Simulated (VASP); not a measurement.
All values below come from PBE GGA, VASP's PBE PAW potentials (set 64) (plane waves; VASP).

A VASP calculation is set up with these files.

File POSCAR:
```
Ba
1.0
 -1.7935371553   1.7935371553   1.7935371553
  1.7935371553  -1.7935371553   1.7935371553
  1.7935371553   1.7935371553  -1.7935371553
Ba
1
Cartesian
  0.0000000000   0.0000000000   0.0000000000
```

INCAR:
```
ALGO = Normal
EDIFF = 1E-6
EDIFFG = -0.02
ENCUT = 500
GGA = PE
IBRION = 2
ISIF = 3
ISMEAR = 1
LASPH = .True.
LCHARG = .False.
LMAXMIX = 4
LREAL = .False.
LWAVE = .False.
NELM = 100
NSW = 40
PREC = Accurate
PSTRESS = 450
SIGMA = 0.1
SYSTEM = Ba
```

### KPOINTS
```
Automatic mesh
0
Gamma
14 14 14
0 0 0
```

POTCAR, in this order: Ba_sv (PBE.64 set). Program: vasp_std.

Output of the run:

OSZICAR:
```
       N       E                     dE             d eps       ncg     rms          rms(c)
DAV:   1     0.455623130231E+02    0.45562E+02   -0.54670E+03  1880   0.102E+03
DAV:   2     0.110972409341E+01   -0.44453E+02   -0.43358E+02  2539   0.165E+02
DAV:   3     0.259487882898E+00   -0.85024E+00   -0.84106E+00  2283   0.224E+01
DAV:   4     0.251117972925E+00   -0.83699E-02   -0.83643E-02  2529   0.195E+00
DAV:   5     0.251026277301E+00   -0.91696E-04   -0.91690E-04  2331   0.130E-01    0.129E+01
DAV:   6     0.498334589687E+00    0.24731E+00   -0.23034E-01  2231   0.387E+00    0.674E+00
DAV:   7     0.589904152940E+00    0.91570E-01   -0.24552E-01  2637   0.394E+00    0.396E-01
DAV:   8     0.590629738354E+00    0.72559E-03   -0.31752E-03  2557   0.495E-01    0.111E-01
DAV:   9     0.590611868307E+00   -0.17870E-04   -0.32100E-05  2290   0.493E-02    0.220E-02
DAV:  10     0.590631878159E+00    0.20010E-04   -0.88350E-06  2314   0.386E-02    0.612E-03
DAV:  11     0.590631555614E+00   -0.32255E-06   -0.10829E-07  1137   0.302E-03
   1 F= 0.70723932E+01 E0= 0.70724920E+01  d E =0.707239E+01
```

### OUTCAR
```
------------------------ aborting loop because EDIFF is reached ----------------------------------------
  FORCE on cell =-STRESS in cart. coord.  units (eV):
  Direction    XX          YY          ZZ          XY          YZ          ZX
  --------------------------------------------------------------------------------------
  Total        6.4840444      6.4840444      6.4840444      0.0000000     -0.0000000      0.0000000
  in kB      450.1584840    450.1584840    450.1584840      0.0000000     -0.0000000      0.0000000
  external PRESSURE =       0.1584840 kB  Pullay stress =     450.0000000 kB
  volume of cell :       23.08
      direct lattice vectors                 reciprocal lattice vectors
    -1.793537155  1.793537155  1.793537155     0.000000000  0.278778724  0.278778724
     1.793537155 -1.793537155  1.793537155     0.278778724  0.000000000  0.278778724
     1.793537155  1.793537155 -1.793537155     0.278778724  0.278778724  0.000000000
 POSITION                                       TOTAL-FORCE (eV/Angst)
 -----------------------------------------------------------------------------------
      0.00000      0.00000      0.00000         0.000000     -0.000000      0.000000
 -----------------------------------------------------------------------------------
    total drift:                               -0.000000     -0.000000     -0.000000
  FREE ENERGIE OF THE ION-ELECTRON SYSTEM (eV)
  ---------------------------------------------------
  free  energy   TOTEN  =         0.5906315556 eV

  energy  without entropy=        0.5909279988  energy(sigma->0) =        0.59073037
  enthalpy is  TOTEN    =         7.0723932041 eV   P V=        6.4817616485

 reached required accuracy - stopping structural energy minimisation
```
(Selected blocks of OUTCAR.)

OUTCAR:
```
 val. band max:        7.2526957205   @ k =   0.2857   0.2857   0.0714

 cond. band min:       7.2937154731   @ k =  -0.3571   0.3571   0.0714


 Fermi energy:         7.2672486637

 k-point     1 :       0.0000    0.0000    0.0000
  band No.  band energies     occupation
      1     -22.6083      2.00000
      2      -3.9406      2.00000
      3      -3.9406      2.00000
      4      -3.9406      2.00000
      5       6.7329      2.00000
      6       9.6886      0.00000
      7       9.6886      0.00000
      8       9.6886      0.00000
      9      13.0822      0.00000

 k-point     2 :       0.0714    0.0000    0.0000
  band No.  band energies     occupation
      1     -22.5429      2.00000
      2      -4.3357      2.00000
      3      -4.0547      2.00000
      4      -3.9533      2.00000
      5       7.0923      2.03292
      6       9.4169      0.00000
      7       9.6296      0.00000
      8      10.0363      0.00000
      9      12.4948      0.00000

 k-point     3 :       0.1429    0.0000    0.0000
  band No.  band energies     occupation
      1     -22.3537      2.00000
      2      -5.3292      2.00000
      3      -4.3558      2.00000
      4      -3.9892      2.00000
      5       7.5597     -0.00028
      6       8.7823     -0.00000
      7       9.7016      0.00000
      8      11.0360      0.00000
      9      12.0918      0.00000

 k-point     4 :       0.2143    0.0000    0.0000
  band No.  band energies     occupation
      1     -22.0625      2.00000
      2      -6.5785      2.00000
      3      -4.7506      2.00000
      4      -4.0424      2.00000
      5       7.0473      2.00796
      6       8.0628     -0.00000
      7      10.6644      0.00000
      8      12.5867      0.00000
      9      12.5896      0.00000

 k-point     5 :       0.2857    0.0000    0.0000
  band No.  band energies     occupation
      1     -21.7094      2.00000
      2      -7.8194      2.00000
      3      -5.1449      2.00000
...
```

Unless said otherwise, spin-orbit coupling is left out, though it shifts the bands of the heavy elements here.

The compound is Ba in the bcc structure. It was relaxed first under an external pressure of 45 GPa. Real barium leaves the bcc structure well below this pressure, so the cell is a hypothetical phase, held in bcc by its symmetry.
